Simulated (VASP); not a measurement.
OSZICAR of a VASP run on SnO (distorted litharge):

OSZICAR:
```
       N       E                     dE             d eps       ncg     rms          rms(c)
DAV:   1     0.396435502136E+03    0.39644E+03   -0.20811E+04  2144   0.258E+03
DAV:   2     0.276422770219E+02   -0.36879E+03   -0.36213E+03  2288   0.578E+02
DAV:   3    -0.242008867186E+02   -0.51843E+02   -0.51323E+02  2544   0.191E+02
DAV:   4    -0.260633591658E+02   -0.18625E+01   -0.18608E+01  2376   0.409E+01
DAV:   5    -0.261147535862E+02   -0.51394E-01   -0.51388E-01  2752   0.682E+00    0.118E+01
DAV:   6    -0.224416598940E+02    0.36731E+01   -0.22821E+01  3584   0.512E+01    0.454E+00
DAV:   7    -0.224832695153E+02   -0.41610E-01   -0.20227E+00  2304   0.962E+00    0.258E+00
DAV:   8    -0.224888326774E+02   -0.55632E-02   -0.55077E-01  3320   0.623E+00    0.106E+00
DAV:   9    -0.224661004640E+02    0.22732E-01   -0.18380E-01  3272   0.468E+00    0.240E-01
DAV:  10    -0.224677875049E+02   -0.16870E-02   -0.16862E-02  2984   0.124E+00    0.153E-01
DAV:  11    -0.224673676498E+02    0.41986E-03   -0.40003E-03  3400   0.696E-01    0.306E-02
DAV:  12    -0.224674409735E+02   -0.73324E-04   -0.58627E-04  2320   0.154E-01    0.479E-02
DAV:  13    -0.224674101926E+02    0.30781E-04   -0.16601E-04  3072   0.161E-01    0.566E-03
DAV:  14    -0.224674118864E+02   -0.16938E-05   -0.15855E-05  2952   0.370E-02    0.487E-03
DAV:  15    -0.224674115279E+02    0.35854E-06   -0.20866E-06  1880   0.128E-02
   1 F= -.22467412E+02 E0= -.22467411E+02  d E =-.477449E-06
```

Question: Which electronic solver shows in the log?

Answer: It is blocked Davidson (ALGO = Normal, or the opening steps of other solvers). The INCAR had ALGO = Normal.

Question: Can the final energy be trusted as converged?

Answer: Self-consistency was reached. It stopped with EDIFF = 1E-6, NELM = 100 (PBE GGA, plane waves, VASP's PBE PAW potentials (set 64)).

The compound is SnO in a distorted litharge structure: the cell is strained (a = 3.770 Å, b = 3.693 Å) and one O atom is moved off its site. Neither the cell nor the atoms were relaxed, so the energy is not that of equilibrium SnO.
